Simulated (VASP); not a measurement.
A periodic (001) film of C (diamond) under uniaxial in-plane strain along a face diagonal of the cubic cell (not a cube edge), the other in-plane diagonal held fixed, normal axis and ions relaxed with PBEsol. Gaps from PBEsol in VASP (PAW), over mesh and path in the film cell's folded zone.

| strain (%) | gap (eV) |
|---|---|
| -1 | 3.952 |
| +1 | 3.811 |

Q: Take the line through the two rows and predict the gap at +2 %.

A: The slope is -0.071 eV per cent, which gives 3.881 + (-0.071)(+2) = 3.74 eV. The run gave 3.61 eV, -0.13 eV from the line, so the dependence isn't linear over this range; another valley or band may have taken over.

Runs of the series that failed, ran out of time, didn't relax or are held back are left out.

The compound is C in the diamond structure.
